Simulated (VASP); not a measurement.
BeCl2 (space group Ibam): the band gap from VASP (plane waves, PAW) at several levels of theory. Gaps are without spin-orbit coupling. Each level names its cell: its own relaxed one, PBE's, or the starting one. A gap is the smallest over the k-mesh and a band path; hybrids may have named points in place of the path, and GW has the mesh alone. Without a dispersion term in the relaxation, distances and binding between the weakly bound layers, chains or molecules are unreliable, and so is what depends on them.

```
level                                            band gap (eV)
-----------------------------------------------  -------------
LDA (own cell)                                            6.02
PBEsol (own cell) [volume +10 % from the start]           6.31
```

The cell of the LDA (own cell) run:

```
BeCl2
1.0
   -2.52548     4.70985     2.56527
    2.52548    -4.70985     2.56527
    2.52548     4.70985    -2.56527
Be Cl
2 4
Cartesian
  0.00000   0.00000   1.28264
  0.00000   0.00000   3.84791
  1.43682   5.79996   0.00000
  1.08866  -1.09010   2.56527
  1.43682   3.61975   2.56527
  1.08866   1.09010   0.00000
```

Only levels that ran to the end are used. Left out are those held back, those with too coarse a band path, GW runs whose mesh misses a band edge, hybrids' fits of cells that aren't cubic and levels without matching references; a question may draw on a part of the rest.

The starting structure comes from a computed database's BeCl2 entry (Ibam). LDA shrinks that cell markedly and PBEsol expands it, so the two gaps differ in cell as well as in functional.
